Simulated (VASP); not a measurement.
# TaAlZn in VASP: further runs, part 2 of 2

VASP 6.6.1. Earlier steps stand in the parts before.

### Step 3. Single point, PBE

INCAR

```
SYSTEM = TaAlZn
ALGO     = Normal         ! electronic algorithm
EDIFF    = 1E-6           ! SCF threshold, eV
ENCUT    = 400            ! plane-wave cutoff, eV
GGA      = PE             ! functional
GGA_COMPAT= .FALSE.      
ISIF     = 2              ! what is computed and relaxed
ISMEAR   = -1             ! smearing method
ISYM     = 0            
LASPH    = .TRUE.         ! aspherical terms in the spheres
LCHARG   = .FALSE.        ! write CHGCAR
LREAL    = .FALSE.        ! projectors in reciprocal space
LWAVE    = .FALSE.        ! write WAVECAR
NBANDS   = 93             ! bands
NELM     = 120            ! most SCF steps
PREC     = Accurate       ! precision mode
SIGMA    = 0.1301         ! smearing width, eV
```

KPOINTS

```
Automatic mesh
0
Gamma
  1 1 1
  0.25 0.25 0.25
```

POSCAR

```
TaAlZn
1.0
    6.7401500000      0.0308890000     -0.0545220000
    0.0308890000      6.8534980000      0.2198220000
   -0.0545220000      0.2198220000      6.6701520000
Ta Al Zn
6 6 6
Direct
    0.3357787776      0.2430286028      0.5300656262
    0.6352769361      0.9399657063      0.6407586255
    0.9356010941      0.1623019822      0.8273735436
    0.6616531723      0.0394292637      0.1375877543
    0.9230817427      0.7639313055      0.8911903890
    0.6858269263      0.6127626525      0.3719412907
    0.8547208819      0.2031169448      0.4445367240
    0.3667064820      0.8453568978      0.3836785919
    0.8558574296      0.4008462870      0.0942407649
    0.5323597893      0.7135423504      0.0150479350
    0.6135140422      0.4702321504      0.7631905001
    0.2644876811     -0.0688015555      0.7911381169
    1.0006950324      0.8567259956      0.5095196740
    0.0970850928      0.6364261374      0.2573576745
    0.4042526782      0.2796533987      0.1040479580
    0.2880298514      0.4918321602      0.8488427902
    0.0907028744      0.0957890901      0.1924508996
    0.0234508386      0.4692115606      0.5631790045
```

Potentials or basis: VASP PAW PBE potentials, release 64 (Ta_pv, Al, Zn).

Started as:

```
cat potpaw_PBE.64/Ta_pv/POTCAR potpaw_PBE.64/Al/POTCAR potpaw_PBE.64/Zn/POTCAR > POTCAR
mpirun -np 1 vasp_std > vasp.out
```

OUTCAR:

```text
SYSTEM = TaAlZn
   EDIFF = 1E-6
   ENCUT = 400
   GGA = PE
   ISIF = 2
   ISMEAR = -1
   ISYM = 0
   LASPH = .TRUE.
   LREAL = .FALSE.
   NELM = 120
   PREC = Accurate

 ion  position               nearest neighbor table
   1  0.336  0.243  0.530-  18 2.62  12 2.72  16 2.83  15 2.88   2 2.94  11 2.94   8 2.96  17 3.01
                             7 3.30   3 3.40   6 3.60
   2  0.635  0.940  0.641-   8 2.59   7 2.64  13 2.70  12 2.71   5 2.76   3 2.86   1 2.94  10 2.95
                             6 2.98  11 3.28   4 3.39   4 3.43
   3  0.936  0.162  0.827-   9 2.56   7 2.60  17 2.65  18 2.73  12 2.74   5 2.74   2 2.86   4 2.89
                            11 3.02  13 3.11  16 3.30   1 3.40
   4  0.662  0.039  0.138-  15 2.38  10 2.58   7 2.72   9 2.81   8 2.88   3 2.89  17 2.94   5 3.13
                             6 3.23   2 3.39   2 3.43
   5  0.923  0.764  0.891-  13 2.65  12 2.66   3 2.74   2 2.76  14 2.78  10 2.79   9 2.80  11 3.06
                            16 3.10   4 3.13  18 3.15  17 3.33
   6  0.686  0.613  0.372-  10 2.63   8 2.67   9 2.69  18 2.74  11 2.78  13 2.89  14 2.89   2 2.98
                             7 3.03   4 3.23   1 3.60
[... 186 lines left out ...]
      2     -29.3666      2.00000
      3     -29.3608      2.00000
      4     -29.3272      2.00000
      5     -29.3045      2.00000
      6     -29.2744      2.00000
[... 82 lines left out ...]
     89       7.2904      0.00000
     90       7.4574      0.00000
 [bands above 90 left out]

------------------------ aborting loop because EDIFF is reached ----------------------------------------

  FORCE on cell =-STRESS in cart. coord.  units (eV):
  Direction    XX          YY          ZZ          XY          YZ          ZX
  --------------------------------------------------------------------------------------
  -------------------------------------------------------------------------------------
  Total       11.3682811      3.1729185     11.7529351     -5.6466472     -3.4193455      0.9111453
  in kB       59.1814892     16.5177162     61.1839375    -29.3955600    -17.8005766      4.7432795
  external PRESSURE =      45.6277143 kB  Pullay stress =       0.0000000 kB

 VOLUME and BASIS-vectors are now :
 -----------------------------------------------------------------------------
  energy-cutoff  :      400.00
  volume of cell :      307.77
      direct lattice vectors                 reciprocal lattice vectors
     6.740150000  0.030889000 -0.054522000     0.148377897 -0.000708395  0.001236191
     0.030889000  6.853498000  0.219822000    -0.000708395  0.146068671 -0.004819640
    -0.054522000  0.219822000  6.670152000     0.001236191 -0.004819640  0.150090562

 POSITION                                       TOTAL-FORCE (eV/Angst)
 -----------------------------------------------------------------------------------
      2.24181      1.79249      3.57073         1.200422     -0.657837      0.123599
      4.27596      6.60253      4.44595        -0.352153      0.642677      0.540573
      6.26599      1.32311      5.50337         0.721553     -0.786955     -1.035504
      4.45336      0.32091      0.89032         2.920125     -0.992122      0.600738
      6.19672      5.46002      6.06198        -1.682192     -1.575241      1.399150
      4.62122      4.30251      2.57821         0.149579     -0.276295      1.039571
[... 10 lines left out ...]
      0.60382      0.70160      1.29979         0.812124     -0.979255     -0.382224
      0.14185      3.34026      3.85835         0.137994      1.286348      1.489932
 -----------------------------------------------------------------------------------
    total drift:                               -0.001889     -0.003665     -0.001067

  FREE ENERGIE OF THE ION-ELECTRON SYSTEM (eV)
  ---------------------------------------------------
  free  energy   TOTEN  =       -94.5167677476 eV

  energy  without entropy=      -93.9507442967  energy(sigma->0) =      -94.23375602
```

stdout:

```text
POSCAR found type information on POSCAR TaAlZn
 POSCAR found :  3 types and      18 ions
 scaLAPACK will be used
 -----------------------------------------------------------------------------
|                                                                             |
|                                                                             |
|     You have a (more or less) 'large supercell' and for larger cells it     |
|     might be more efficient to use real-space projection operators.         |
|     Therefore, try LREAL= Auto in the INCAR file.                           |
|     Mind: For very accurate calculation, you might also keep the            |
|     reciprocal projection scheme (i.e. LREAL=.FALSE.).                      |
|                                                                             |
 -----------------------------------------------------------------------------

 LDA part: xc-table for (Slater+PW92), standard interpolation
 POSCAR, INCAR and KPOINTS ok, starting setup
 FFT: planning ... GRIDC
 FFT: planning ... GRID_SOFT
 FFT: planning ... GRID
 WAVECAR not read
 entering main loop
```

Wall time 2 min (1 thread of Intel Xeon 8259CL, shared host); peak memory 0.31 GiB.

Results:

```
Free energy   : -94.5168 eV
Pressure      : 4.6 GPa
Largest force : 3.295 eV/Å
```

Forces in eV/Å, atoms in the order of the input:
```
Ta   1.200 -0.658  0.124
Ta  -0.352  0.643  0.541
Ta   0.722 -0.787 -1.036
Ta   2.920 -0.992  0.601
Ta  -1.682 -1.575  1.399
Ta   0.150 -0.276  1.040
Al  -1.314  0.380 -0.455
Al  -0.260  0.269 -0.559
Al  -0.300  0.548  0.037
Al  -1.089  0.107 -0.096
Al   1.954 -0.880 -1.515
Al   0.446  0.367  0.786
Zn  -0.042  0.452 -0.355
Zn   0.949 -0.111 -1.640
Zn  -1.192  1.325  0.868
Zn  -3.059  0.882 -0.847
Zn   0.812 -0.979 -0.382
Zn   0.138  1.286  1.490
```

Stress tensor (GPa, compression positive):
```
 5.92 -2.94  0.47
-2.94  1.65 -1.78
 0.47 -1.78  6.12
```

Caveat: the k points lie up to 0.94 Å⁻¹ apart, too coarse for converged energies, forces and pressures; the atoms stand as in a frame of molecular dynamics; spin-orbit coupling is left out, which moves the levels of the heavy elements.

### Step 4. Single point, PBE

INCAR

```
SYSTEM = TaAlZn
  PREC = Accurate
  ENCUT = 400
  EDIFF = 1E-6
  ISMEAR = -1
  SIGMA = 0.1301
  LREAL = .FALSE.
  LASPH = .TRUE.
  NELM = 120
  ALGO = Normal
  ISIF = 2
  LWAVE = .FALSE.
  LCHARG = .FALSE.
  GGA = PE
  ISYM = 0
  NBANDS = 93
  GGA_COMPAT = .FALSE.
```

KPOINTS is that of step 3.

POSCAR

```
TaAlZn
1.0
    6.7401500000      0.0308890000     -0.0545220000
    0.0308890000      6.8534980000      0.2198220000
   -0.0545220000      0.2198220000      6.6701520000
Ta Al Zn
6 6 6
Direct
    0.3323645414      0.2453328388      0.5274925705
    0.6144542932      0.9488154496      0.6401831273
    0.8958112396      0.1675286705      0.8472895270
    0.6613759037      0.0179827257      0.1621229229
    0.9131434083      0.7894622696      0.9007234363
    0.6785153609      0.6771579900      0.3680723904
    0.7093003693      0.2932035074      0.4753062439
    0.3206466544      0.8424119896      0.3151170481
    0.8408680359      0.4318387604      0.1253211542
    0.5030866948      0.7223593368      0.0097528240
    0.5835864338      0.4794724079      0.7602715374
    0.2468668366     -0.0160541641      0.8000369005
    0.9626170784      0.8584872273      0.5288197974
    0.1242858893      0.5702139561      0.2434957619
    0.3856149811      0.3005344878      0.1419431533
    0.2087130878      0.5321341836      0.7929938710
    0.0957071168      0.0704405269      0.1557382449
   -0.0104237840      0.4335852427      0.5604370184
```

Potentials or basis: VASP PAW PBE potentials, release 64 (Ta_pv, Al, Zn).

Started as:

```
cat potpaw_PBE.64/Ta_pv/POTCAR potpaw_PBE.64/Al/POTCAR potpaw_PBE.64/Zn/POTCAR > POTCAR
mpirun -np 1 vasp_std > vasp.out
```

OUTCAR:

```text
SYSTEM = TaAlZn
   PREC = Accurate
   ENCUT = 400
   EDIFF = 1E-6
   ISMEAR = -1
   LREAL = .FALSE.
   LASPH = .TRUE.
   NELM = 120
   ISIF = 2
   GGA = PE
   ISYM = 0

 ion  position               nearest neighbor table
   1  0.332  0.245  0.527-  12 2.55   7 2.59  15 2.61  18 2.66   2 2.83  11 2.85  16 2.86  14 3.14
                             8 3.19  17 3.23
   2  0.614  0.949  0.640-  13 2.56   7 2.63   6 2.72  12 2.73   5 2.81   3 2.83   1 2.83  10 2.94
                             8 3.04   4 3.22  11 3.27   4 3.56
   3  0.896  0.168  0.847-  17 2.49   5 2.60  18 2.65  12 2.70   9 2.70   4 2.80   2 2.83   7 2.84
                            11 3.01  13 3.13  16 3.29
   4  0.661  0.018  0.162-  10 2.56   6 2.63  15 2.67   8 2.78   3 2.80   7 2.92  17 2.95   5 2.96
                             9 3.09   2 3.22  13 3.28   2 3.56
   5  0.913  0.789  0.901-  13 2.52   3 2.60  12 2.70  16 2.78   2 2.81   9 2.84  10 2.90  17 2.92
                             4 2.96  14 2.99  11 3.26   6 3.56
   6  0.679  0.677  0.368-  13 2.55   4 2.63  10 2.65   9 2.65   8 2.66   7 2.69   2 2.72  18 2.90
                            11 2.95  14 3.22   5 3.56
   7  0.709  0.293  0.475-  18 2.21  11 2.51   1 2.59   2 2.63   9 2.63   6 2.69   3 2.84   4 2.92
[... 187 lines left out ...]
      2     -29.3501      2.00000
      3     -29.2925      2.00000
      4     -29.2630      2.00000
      5     -29.2315      2.00000
      6     -29.1942      2.00000
[... 82 lines left out ...]
     89       7.4568      0.00000
     90       7.5226      0.00000
 [bands above 90 left out]

------------------------ aborting loop because EDIFF is reached ----------------------------------------

  FORCE on cell =-STRESS in cart. coord.  units (eV):
  Direction    XX          YY          ZZ          XY          YZ          ZX
  --------------------------------------------------------------------------------------
  -------------------------------------------------------------------------------------
  Total       23.4942953     11.6182991     13.3572076      1.8953359     -3.7743995      0.9559437
  in kB      122.3076181     60.4830436     69.5355286      9.8668217    -19.6489320      4.9764932
  external PRESSURE =      84.1087301 kB  Pullay stress =       0.0000000 kB

 VOLUME and BASIS-vectors are now :
 -----------------------------------------------------------------------------
  energy-cutoff  :      400.00
  volume of cell :      307.77
      direct lattice vectors                 reciprocal lattice vectors
     6.740150000  0.030889000 -0.054522000     0.148377897 -0.000708395  0.001236191
     0.030889000  6.853498000  0.219822000    -0.000708395  0.146068671 -0.004819640
    -0.054522000  0.219822000  6.670152000     0.001236191 -0.004819640  0.150090562

 POSITION                                       TOTAL-FORCE (eV/Angst)
 -----------------------------------------------------------------------------------
      2.21900      1.80761      3.55426        -0.432053      0.420868      0.222585
      4.13592      6.66241      4.44519        -1.887305     -0.424393      0.891143
      5.99688      1.36208      5.63954         0.050169      0.999659     -1.865596
      4.44949      0.17931      1.04928         1.138624      1.005001      0.000180
      6.13000      5.63678      6.13172        -1.877065     -2.343611      1.921149
      4.57414      4.74277      2.56696        -0.011991     -0.466840      0.453405
[... 10 lines left out ...]
      0.63877      0.51995      1.04906        -0.441859      0.502365      1.209703
      6.65273      3.12534      3.77956         0.670798      1.392557     -0.487746
 -----------------------------------------------------------------------------------
    total drift:                               -0.001316      0.002958     -0.002651

  FREE ENERGIE OF THE ION-ELECTRON SYSTEM (eV)
  ---------------------------------------------------
  free  energy   TOTEN  =       -94.2751888001 eV

  energy  without entropy=      -93.7796575762  energy(sigma->0) =      -94.02742319
```

stdout:

```text
POSCAR found type information on POSCAR TaAlZn
 POSCAR found :  3 types and      18 ions
 scaLAPACK will be used
 -----------------------------------------------------------------------------
|                                                                             |
|                                                                             |
|     You have a (more or less) 'large supercell' and for larger cells it     |
|     might be more efficient to use real-space projection operators.         |
|     Therefore, try LREAL= Auto in the INCAR file.                           |
|     Mind: For very accurate calculation, you might also keep the            |
|     reciprocal projection scheme (i.e. LREAL=.FALSE.).                      |
|                                                                             |
 -----------------------------------------------------------------------------

 LDA part: xc-table for (Slater+PW92), standard interpolation
 POSCAR, INCAR and KPOINTS ok, starting setup
 FFT: planning ... GRIDC
 FFT: planning ... GRID_SOFT
 FFT: planning ... GRID
 WAVECAR not read
 entering main loop
```

It took 1.9 min on 1 thread of Intel Xeon 8259CL, shared host; peak memory 0.31 GiB.

Results:

| Item | Value |
| --- | --- |
| Free energy | -94.2752 eV |
| Pressure | 8.4 GPa |
| Largest force | 3.565 eV/Å |

Forces in eV/Å, atoms in the order of the input:
```
Ta  -0.432  0.421  0.223
Ta  -1.887 -0.424  0.891
Ta   0.050  1.000 -1.866
Ta   1.139  1.005  0.000
Ta  -1.877 -2.344  1.921
Ta  -0.012 -0.467  0.453
Al  -1.019 -1.687 -1.140
Al   0.846  0.829  1.824
Al  -1.206 -1.711 -0.969
Al  -1.086 -0.244 -1.013
Al   0.427  0.064 -0.739
Al   0.346 -0.653  1.012
Zn   1.907  1.038 -1.368
Zn   1.249  0.180 -0.141
Zn   0.147  0.874 -0.967
Zn   1.178  0.223  1.157
Zn  -0.442  0.502  1.210
Zn   0.671  1.393 -0.488
```

Levels at points of the mesh, in eV from the Fermi level:
| k point | band 75 | band 76 | band 77 | band 78 | band 79 | band 80 | band 81 | band 82 |
| --- | --- | --- | --- | --- | --- | --- | --- | --- |
| (0.25, 0.25, 0.25) | -0.62 | -0.37 | -0.27 | -0.20 | 0.10 | 0.45 | 0.73 | 0.97 |

Caveat: the k points lie up to 0.94 Å⁻¹ apart, too coarse for converged energies, forces and pressures; the atoms stand as in a frame of molecular dynamics; spin-orbit coupling is left out, which moves the levels of the heavy elements.

### Step 5. Summary

```csv
cell,smearing,pressure (GPa),largest force (eV/Å)
"as given, atomic positions A",fermi-dirac 0.2344 eV,9.1,4.01
"as given, atomic positions B",fermi-dirac 0.1301 eV,4.6,3.29
"as given, atomic positions C",fermi-dirac 0.1301 eV,8.4,3.56
```

Alike in all rows: task single point; level PBE; potentials or basis VASP PAW PBE potentials, release 64 (Ta_pv, Al, Zn); no spin polarisation; k mesh 1 × 1 × 1, shifted; cutoff (eV) 400.

Caveats: all runs use coarse meshes; the atoms stand as in a frame of molecular dynamics; spin-orbit coupling is left out, which moves the levels of the heavy elements.

Total energies depend on the potentials used, so only differences within one code and one set of settings carry meaning.
